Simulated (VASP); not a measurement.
Computed with revTPSS meta-GGA, VASP's PBE PAW potentials (set 64) (plane waves; VASP).

Input for VASP

File KPOINTS:
```
Automatic mesh
0
Gamma
15 15 15
0 0 0
```

**INCAR**
```
SYSTEM = Li
PREC = Accurate
ENCUT = 520
EDIFF = 1E-7
NELM = 100
ALGO = Normal
LREAL = .FALSE.
LASPH = .TRUE.
ISMEAR = 1
SIGMA = 0.1
METAGGA = RTPSS
LMIXTAU = .TRUE.
LWAVE = .FALSE.
LCHARG = .FALSE.
ISIF = 2
```

### POSCAR
```
Li
3.314650
 -0.5000000579   0.5000000579   0.5000000579
  0.5000000579  -0.5000000579   0.5000000579
  0.5000000579   0.5000000579  -0.5000000579
Li
1
direct
  0.0000000000   0.0000000000   0.0000000000
```

POTCAR, in this order: Li_sv (PBE.64 set). Program: vasp_std.

Output

File OSZICAR:
```
       N       E                     dE             d eps       ncg     rms          rms(c)
DAV:   1     0.371563188367E+02    0.37156E+02   -0.70928E+04  1200   0.271E+05
DAV:   2     0.286793961490E+01   -0.34288E+02   -0.32892E+02  2260   0.498E+03
DAV:   3    -0.164030952121E+01   -0.45082E+01   -0.42989E+01  2400   0.364E+02
DAV:   4    -0.266505538938E+01   -0.10247E+01   -0.10082E+01  2400   0.863E+01
DAV:   5    -0.321845502474E+01   -0.55340E+00   -0.54630E+00  2400   0.565E+01    0.959E-01
DAV:   6    -0.260729406761E+01    0.61116E+00   -0.63115E+00  1445   0.286E+01    0.241E-01
DAV:   7    -0.317090699723E+01   -0.56361E+00   -0.12125E+00  1865   0.880E+00    0.969E-01
DAV:   8    -0.267630134526E+01    0.49461E+00   -0.13349E+00  1590   0.940E+00    0.370E-01
DAV:   9    -0.260226393167E+01    0.74037E-01   -0.52165E-01  2005   0.596E+00    0.137E-01
DAV:  10    -0.267783128993E+01   -0.75567E-01   -0.10935E-01  1245   0.387E+00    0.181E-01
DAV:  11    -0.266557953685E+01    0.12252E-01   -0.12667E-02  1200   0.134E+00    0.142E-01
DAV:  12    -0.267082623418E+01   -0.52467E-02   -0.72689E-03  1480   0.730E-01    0.184E-02
DAV:  13    -0.267871829677E+01   -0.78921E-02   -0.22778E-02  1360   0.161E+00    0.103E-01
DAV:  14    -0.267816517926E+01    0.55312E-03   -0.80701E-04  1285   0.359E-01    0.666E-02
DAV:  15    -0.267813317392E+01    0.32005E-04   -0.86172E-05  1430   0.959E-02    0.330E-02
DAV:  16    -0.267896512667E+01   -0.83195E-03   -0.93209E-04  1320   0.413E-01    0.251E-02
DAV:  17    -0.267920359947E+01   -0.23847E-03   -0.62729E-04  1520   0.352E-01    0.188E-02
DAV:  18    -0.267919356999E+01    0.10029E-04   -0.10598E-05  1260   0.419E-02    0.119E-02
DAV:  19    -0.267918229599E+01    0.11274E-04   -0.22082E-05  1200   0.405E-02    0.218E-03
DAV:  20    -0.267919647580E+01   -0.14180E-04   -0.26125E-05  1310   0.668E-02    0.285E-03
DAV:  21    -0.267919230609E+01    0.41697E-05   -0.35642E-05  1565   0.844E-02    0.128E-03
DAV:  22    -0.267919515653E+01   -0.28504E-05   -0.58627E-06  1230   0.283E-02    0.141E-03
DAV:  23    -0.267919550085E+01   -0.34432E-06   -0.43322E-07  1840   0.679E-03    0.148E-03
DAV:  24    -0.267919542276E+01    0.78090E-07   -0.69832E-08  1215   0.264E-03
   1 F= -.26791954E+01 E0= -.26791618E+01  d E =-.100884E-03
```

File OUTCAR:
```
------------------------ aborting loop because EDIFF is reached ----------------------------------------
  FORCE on cell =-STRESS in cart. coord.  units (eV):
  Direction    XX          YY          ZZ          XY          YZ          ZX
  --------------------------------------------------------------------------------------
  Total        0.1177437      0.1177437      0.1177437     -0.0000000      0.0000000     -0.0000000
  in kB       10.3601244     10.3601244     10.3601244     -0.0000000      0.0000000     -0.0000000
  external PRESSURE =      10.3601244 kB  Pullay stress =       0.0000000 kB
  volume of cell :       18.21
      direct lattice vectors                 reciprocal lattice vectors
    -1.657325192  1.657325192  1.657325192     0.000000000  0.301690943  0.301690943
     1.657325192 -1.657325192  1.657325192     0.301690943  0.000000000  0.301690943
     1.657325192  1.657325192 -1.657325192     0.301690943  0.301690943  0.000000000
 POSITION                                       TOTAL-FORCE (eV/Angst)
 -----------------------------------------------------------------------------------
      0.00000      0.00000      0.00000         0.000000      0.000000      0.000000
 -----------------------------------------------------------------------------------
    total drift:                                0.000000      0.000000     -0.000000
  FREE ENERGIE OF THE ION-ELECTRON SYSTEM (eV)
  ---------------------------------------------------
  free  energy   TOTEN  =        -2.6791954228 eV

  energy  without entropy=       -2.6790945389  energy(sigma->0) =       -2.67916179
```
(Selected blocks of OUTCAR.)

The compound is Li in the bcc structure. This cell is one point of a volume scan, at 0.94 of the reference volume.
